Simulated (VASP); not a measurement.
# TaBe2 (Fm-3m) in VASP: single point with PBE

Aim: the single point of TaBe2 with PBE.

Everything below comes from runs of VASP 6.6.1. Logs are shortened: lines on timing, memory, paths and dates and some standing lists are left out, and cuts for length are marked.

## (1) The cell of the first run

The structure is cubic, space group Fm-3m (No. 225). The conventional cell has a = 4.922 Å, b = 4.922 Å, c = 4.922 Å, α = 90.00°, β = 90.00°, γ = 90.00°. Be (site symmetry -43m) has 4 Ta at 2.13 Å and 6 Be at 2.46 Å within 2.8 Å. Ta (site symmetry m-3m) has 8 Be at 2.13 Å within 2.8 Å.

## (2) Single point, PBE

INCAR reads:

```
PREC = Accurate
ENCUT = 600
EDIFF = 1E-6
ISMEAR = -1
SIGMA = 0.1
LREAL = False
LASPH = True
NELM = 120
ALGO = Normal
ISIF = 2
LWAVE = False
LCHARG = False
GGA = PE
NBANDS = 14
GGA_COMPAT = False
```

KPOINTS reads:

```
regular mesh
0
Gamma
  6 6 6
```

POSCAR reads:

```
TaBe2
1.0
    0.0000000000      2.4607540000      2.4607540000
    2.4607540000      0.0000000000      2.4607540000
    2.4607540000      2.4607540000      0.0000000000
Be Ta
2 1
Direct
    0.2500000000      0.2500000000      0.2500000000
    0.7500000000      0.7500000000      0.7500000000
    0.0000000000      0.0000000000      0.0000000000
```

Potentials or basis: VASP PAW PBE potentials, release 64 (Be, Ta_pv).

On the command line:

```console
> cat potpaw_PBE.64/Be/POTCAR potpaw_PBE.64/Ta_pv/POTCAR > POTCAR
> mpirun -np 1 vasp_std > vasp.out
```

OUTCAR:

```text
PREC = Accurate
   ENCUT = 600
   EDIFF = 1E-6
   ISMEAR = -1
   LREAL = False
   LASPH = True
   NELM = 120
   ISIF = 2
   GGA = PE

 ion  position               nearest neighbor table
   1  0.250  0.250  0.250-   3 2.13   3 2.13   3 2.13   3 2.13
   2  0.750  0.750  0.750-   3 2.13   3 2.13   3 2.13   3 2.13
   3  0.000  0.000  0.000-   2 2.13   2 2.13   1 2.13   2 2.13   1 2.13   1 2.13   2 2.13   1 2.13

  LATTYP: Found a face centered cubic cell.
 ALAT       =     4.9215080000

  Lattice vectors:

 A1 = (   0.0000000000,   2.4607540000,   2.4607540000)
 A2 = (   2.4607540000,   0.0000000000,   2.4607540000)
 A3 = (   2.4607540000,   2.4607540000,   0.0000000000)

Analysis of symmetry for initial positions (statically):
=====================================================================
 Subroutine PRICEL returns:
 Original cell was already a primitive cell.

 Routine SETGRP: Setting up the symmetry group for a
 face centered cubic supercell.

 Subroutine GETGRP returns: Found 48 space group operations
 (whereof 48 operations were pure point group operations)
 out of a pool of 48 trial point group operations.

The static configuration has the point symmetry O_h .

Analysis of symmetry for dynamics (positions and initial velocities):
=====================================================================
 Subroutine PRICEL returns:
 Original cell was already a primitive cell.

 Routine SETGRP: Setting up the symmetry group for a
 face centered cubic supercell.

 Subroutine GETGRP returns: Found 48 space group operations
 (whereof 48 operations were pure point group operations)
 out of a pool of 48 trial point group operations.

The dynamic configuration has the point symmetry O_h .

 Subroutine INISYM returns: Found 48 space group operations
 (whereof 48 operations are pure point group operations),
 and found     1 'primitive' translations

----------------------------------------------------------------------------------------

                                     Primitive cell

  volume of cell :      29.8013

  direct lattice vectors                    reciprocal lattice vectors
     0.000000000  2.460754000  2.460754000    -0.203189754  0.203189754  0.203189754
     2.460754000  0.000000000  2.460754000     0.203189754 -0.203189754  0.203189754
     2.460754000  2.460754000  0.000000000     0.203189754  0.203189754 -0.203189754

  length of vectors
     3.480031680  3.480031680  3.480031680     0.351934978  0.351934978  0.351934978

  position of ions in fractional coordinates (direct lattice)
     0.250000000  0.250000000  0.250000000
     0.750000000  0.750000000  0.750000000
     0.000000000  0.000000000  0.000000000

  ion indices of the primitive-cell ions
   primitive index   ion index
                 1           1
                 2           2
                 3           3

----------------------------------------------------------------------------------------

 KPOINTS: regular mesh

Automatic generation of k-mesh.
 Grid dimensions read from file:
 generate k-points for:    6    6    6

 Generating k-lattice:

  Cartesian coordinates                     Fractional coordinates (reciprocal lattice)
    -0.033864959  0.033864959  0.033864959     0.166666667  0.000000000  0.000000000
     0.033864959 -0.033864959  0.033864959     0.000000000  0.166666667  0.000000000
     0.033864959  0.033864959 -0.033864959     0.000000000  0.000000000  0.166666667

  Length of vectors
     0.058655830  0.058655830  0.058655830

  Shift w.r.t. Gamma in fractional coordinates (k-lattice)
     0.000000000  0.000000000  0.000000000

 Subroutine IBZKPT returns following result:
 ===========================================

 Found     16 irreducible k-points:

 Following reciprocal coordinates:
            Coordinates               Weight
  0.000000  0.000000  0.000000      1.000000
  0.166667  0.000000  0.000000      8.000000
  0.333333  0.000000  0.000000      8.000000
  0.500000  0.000000  0.000000      4.000000
  0.166667  0.166667  0.000000      6.000000
  0.333333  0.166667  0.000000     24.000000
[... 8 lines left out ...]
 -0.333333  0.333333  0.166667     24.000000
 -0.333333  0.500000  0.166667     12.000000
   k-points           NKPTS =     16   k-points in BZ     NKDIM =     16   number of bands    NBANDS=     14
   number of dos      NEDOS =    301   number of ions     NIONS =      3
   total plane-waves  NPLWV =  21952
   dimension x,y,z NGX =    28 NGY =   28 NGZ =   28
   dimension x,y,z NGXF=    56 NGYF=   56 NGZF=   56
   ions per type =               2   1
   NGX,Y,Z   is equivalent  to a cutoff of  13.38, 13.38, 13.38 a.u.
   NGXF,Y,Z  is equivalent  to a cutoff of  26.75, 26.75, 26.75 a.u.
 SYSTEM =  unknown system
   PREC   = accura    normal or accurate (medium, high low for compatibility)
   ISTART =      0    job   : 0-new  1-cont  2-samecut
   ICHARG =      2    charge: 1-file 2-atom 10-const
   ISPIN  =      1    spin polarized calculation?
   LNONCOLLINEAR =      F non collinear calculations
   LSORBIT =      F    spin-orbit coupling
   LASPH  =      T    aspherical Exc in radial PAW
   ENCUT  =  600.0 eV  44.10 Ry    6.64 a.u.   6.95  6.95  6.95*2*pi/ulx,y,z
   NELM   =    120;   NELMIN=  2; NELMDL= -5     # of ELM steps
   EDIFF  = 0.1E-05   stopping-criterion for ELM
   LREAL  =      F    real-space projection
   EDIFFG = 0.1E-04   stopping-criterion for IOM
   NSW    =      0    number of steps for IOM
   IBRION =     -1    ionic relax: 0-MD 1-quasi-New 2-CG
   NFREE  =      0    steps in history (QN), initial steepest desc. (CG)
   ISIF   =      2    stress and relaxation
   ISYM   =      2    0-nonsym 1-usesym 2-fastsym
   POTIM  = 0.5000    time-step for ionic-motion
   TEBEG  =    0.0;   TEEND  =   0.0 temperature during run
   PSTRESS=    0.0 pullay stress
   NELECT =      15.0000    total number of electrons
   NUPDOWN=      -1.0000    fix difference up-down
   EMIN   =  10.00;   EMAX   =-10.00  energy-range for DOS
   EFERMI =   0.00;   METHOD = LEGACY
   ISMEAR =    -1;   SIGMA  =   0.10  broadening in eV -4-tet -1-fermi 0-gaus
   EFERMI_NEDOS =   21; number of points for ismear=-14 and -15
   IALGO  =     38    algorithm
   IMIX   =      4    mixing-type and parameters
     AMIX     =   0.40;   BMIX     =  1.00
     AMIX_MAG =   1.60;   BMIX_MAG =  1.00
  volume/ion in A,a.u.               =       9.93        67.04
  Fermi-wavevector in a.u.,A,eV,Ry     =   1.302248  2.460892 23.073440  1.695850
  Thomas-Fermi vector in A             =   2.433329
   LORBIT       =      0    0 simple, 1 ext, 2 COOP (PROOUT), +10 PAW based schemes
   GGA     = PE    functional components
   LHFCALC =     F    Hartree Fock is set to
   AEXX    =    0.0000 exact exchange contribution
   IVDW    =     0    specifies the selected vdW correction
   LEPSILON=     F    determine dielectric tensor
   LRPA    =     F    only Hartree local field effects (RPA)
 non-spin polarized calculation
  energy-cutoff  :      600.00
  volume of cell :       29.80
 maximum number of plane-waves:      1018
   NGX = 13   NGY = 13   NGZ = 13

 number of electron      15.0000001 magnetization

 Free energy of the ion-electron system (eV)
  ---------------------------------------------------
  ext. energy  EPLUGINS =         0.00000000
  ---------------------------------------------------
  free energy    TOTEN  =       -14.00669623 eV

  energy without entropy =      -13.95780644  energy(sigma->0) =      -13.98225133

 E-fermi :   6.3800     XC(G=0): -12.0665

 val. band max:        6.3657813524   @ k =   0.5000   0.3333   0.0000
 cond. band min:       6.5920891378   @ k =  -0.3333   0.3333   0.0000
 fundamental gap:      0.2263077854
 Fermi energy:         6.3799900735

 k-point     1 :       0.0000    0.0000    0.0000
  band No.  band energies     occupation
      1     -26.9733      2.00000
      2     -26.9733      2.00000
      3     -26.9733      2.00000
      4      -2.6951      2.00000
      5       2.9389      2.00000
      6       2.9389      2.00000
      7       2.9389      2.00000
      8       7.9072      0.00000
      9       7.9072      0.00000
     10      14.7564      0.00000
     11      14.7564      0.00000
     12      14.7564      0.00000
     13      16.1960      0.00000
     14      20.2534      0.00000

 k-point     2 :       0.1667    0.0000    0.0000
  band No.  band energies     occupation
      1     -27.0453      2.00000
      2     -26.9861      2.00000
      3     -26.9861      2.00000
      4      -2.1113      2.00000
      5       2.8857      2.00000
      6       3.2878      2.00000
      7       3.2878      2.00000
      8       7.4445      0.00005
      9       7.4445      0.00005
     10      14.5723      0.00000
     11      15.6749      0.00000
     12      15.9213      0.00000
     13      15.9213      0.00000
     14      16.8902      0.00000

 k-point     3 :       0.3333    0.0000    0.0000
  band No.  band energies     occupation
      1     -27.1866      2.00000
      2     -27.0114      2.00000
      3     -27.0114      2.00000
      4      -0.6825      2.00000
      5       2.8427      2.00000
      6       3.7543      2.00000
      7       3.7543      2.00000
      8       7.6801      0.00000
      9       7.6801      0.00000
     10      10.9460      0.00000
     11      13.8500      0.00000
     12      13.8500      0.00000
     13      14.5072      0.00000
     14      18.9478      0.00000
[... 188 lines left out ...]
 k-point    15 :      -0.3333    0.3333    0.1667
  band No.  band energies     occupation
      1     -27.1984      2.00000
      2     -27.1289      2.00000
      3     -27.0713      2.00000
      4       1.8800      2.00000
      5       2.2556      2.00000
      6       3.6735      2.00000
      7       4.9967      2.00000
      8       6.2848      1.44314
      9       8.2828      0.00000
     10       8.9832      0.00000
     11      11.5463      0.00000
     12      12.9497      0.00000
     13      17.1277      0.00000
     14      19.0271      0.00000

 k-point    16 :      -0.3333    0.5000    0.1667
  band No.  band energies     occupation
      1     -27.1944      2.00000
      2     -27.1320      2.00000
      3     -27.1024      2.00000
      4       1.3689      2.00000
      5       3.1546      2.00000
      6       4.1870      2.00000
      7       4.3515      2.00000
      8       7.7661      0.00000
      9       8.3406      0.00000
     10       8.3968      0.00000
     11       9.8395      0.00000
     12      12.6218      0.00000
     13      18.4686      0.00000
     14      19.5069      0.00000

------------------------ aborting loop because EDIFF is reached ----------------------------------------

  FORCE on cell =-STRESS in cart. coord.  units (eV):
  Direction    XX          YY          ZZ          XY          YZ          ZX
  --------------------------------------------------------------------------------------
  -------------------------------------------------------------------------------------
  Total       13.9429377     13.9429377     13.9429377      0.0000000     -0.0000000      0.0000000
  in kB      749.6011996    749.6011996    749.6011996      0.0000000     -0.0000000      0.0000000
  external PRESSURE =     749.6011996 kB  Pullay stress =       0.0000000 kB

 VOLUME and BASIS-vectors are now :
 -----------------------------------------------------------------------------
  energy-cutoff  :      600.00
  volume of cell :       29.80
      direct lattice vectors                 reciprocal lattice vectors
     0.000000000  2.460754000  2.460754000    -0.203189754  0.203189754  0.203189754
     2.460754000  0.000000000  2.460754000     0.203189754 -0.203189754  0.203189754
     2.460754000  2.460754000  0.000000000     0.203189754  0.203189754 -0.203189754

 POSITION                                       TOTAL-FORCE (eV/Angst)
 -----------------------------------------------------------------------------------
      1.23038      1.23038      1.23038        -0.000000     -0.000000     -0.000000
      3.69113      3.69113      3.69113         0.000000      0.000000      0.000000
      0.00000      0.00000      0.00000         0.000000     -0.000000     -0.000000
 -----------------------------------------------------------------------------------
    total drift:                               -0.000000     -0.000000      0.000000

  FREE ENERGIE OF THE ION-ELECTRON SYSTEM (eV)
  ---------------------------------------------------
  free  energy   TOTEN  =       -14.0066962257 eV

  energy  without entropy=      -13.9578064418  energy(sigma->0) =      -13.98225133
```

Run time: 10 s. Hardware: 1 thread of Intel Xeon Platinum 8488C (Sapphire Rapids), shared host; peak memory 0.16 GiB.

What came out:

| Item | Value |
| --- | --- |
| Free energy | -14.0067 eV |
| Pressure | 75.0 GPa |

Caveat: the k points lie up to 0.37 Å⁻¹ apart; spin-orbit coupling is left out, which moves the levels of the heavy elements.
